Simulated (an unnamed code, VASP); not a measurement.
**Hf2CO2 in VASP and in the unnamed code**

The input INCAR:

```
SYSTEM = Hf2CO2
PREC = Accurate
ENCUT = 520
EDIFF = 1E-6
ISMEAR = 0
SIGMA = 0.04
LREAL = .False.
LASPH = .True.
NELM = 100
ALGO = Normal
ISIF = 2
LWAVE = .False.
LCHARG = .False.
LDIPOL = .True.
IDIPOL = 3
DIPOL = 0.5 0.5 0.617
GGA = PS
IVDW = 12
NBANDS = 26
```

Contents of KPOINTS:

```
Automatic mesh
0
Gamma
  12 12 1
  0 0 0
```

File POSCAR:

```
Hf2CO2
1.0
    3.1812230116      0.0000000000      0.0000000000
   -1.5906115058      2.7550199431      0.0000000000
    0.0000000000      0.0000000000     25.9800000000
O Hf C
2 2 1
Direct
    0.0000000000      0.0000000000      0.5279441727
    0.3333333333      0.6666666667      0.7071151070
    0.3333333333      0.6666666667      0.5646114020
    0.0000000000      0.0000000000      0.6701984588
    0.6666666667      0.3333333333      0.6173822574
```

Input for the unnamed code:

```yaml
crystal:
  lattice:
    - [3.1812230116, 0.0, 0.0]
    - [-1.5906115058, 2.7550199431, 0.0]
    - [0.0, 0.0, 25.98]
  atoms:
    - { symbol: O, position: [0.0, 0.0, 0.5279441727] }
    - { symbol: Hf, position: [0.3333333333, 0.6666666667, 0.564611402] }
    - { symbol: C, position: [0.6666666667, 0.3333333333, 0.6173822574] }
    - { symbol: Hf, position: [0.0, 0.0, 0.6701984588] }
    - { symbol: O, position: [0.3333333333, 0.6666666667, 0.707115107] }
basis:
  ecutwfc: 420
kpoints:
  mp_grid: { grid: [12, 12, 1] }
hamiltonian:
  xc: pbesol
  dispersion: d3bj
scf:
  occupations: { method: gaussian, width: 0.04 }
  n_extra_bands: 7
  max_iter: 160
output:
  forces: true
  eigenvalues: true
  write_density: true
  write_potential: true
  elf: true
  volumetric_format: npy
efield:
  axis: 3
  dipole_correction: true
```

Alike in both runs: task single point; functional PBEsol; dispersion D3(BJ); k mesh 12 × 12 × 1; occupations gaussian, width 0.04 eV; no spin polarisation.

```csv
,VASP,unnamed code
version,VASP 6.6.1,unnamed code
potentials or method,"VASP PAW PBE potentials, release 64 (O, Hf_pv, C)","scalar-relativistic, plane waves, PAW"
plane-wave cutoff (eV),520,420
valence electrons in the cell,36,68
```

|  | VASP | unnamed code | unnamed code less VASP |
| --- | --- | --- | --- |
| gap on the k mesh at the Fermi level (eV) | 0.81 | 0.76 | -0.045 |
| least direct gap on the mesh (eV) | 1.89 | 1.87 | -0.018 |
| rms of the force components (eV/Å) | 0.066 | 0.031 | -0.0355 |

The two sets of potentials don't hold the same shells in valence. The unnamed code warned: «xc_potential_rough_in_thin_density».

Caveats: the PAW data sets were made with another functional, which shifts forces and pressure a little (VASP); spin-orbit coupling is left out, which moves the levels of the heavy elements.

How long it took:

- unnamed code: 5.7 s of wall time on 2 threads of an Intel Xeon 6975P-C (Granite Rapids), started by `dft run input.yaml --threads 2 --pin off --max-ram 5120MiB --backend cpu --events-out ev --progress --plain --runs-dir out`.

Each time is that of a single run on a shared host, so it is rough. A time includes anything else that the run computed. The unnamed code was a development build. These times show the scale of the cost.
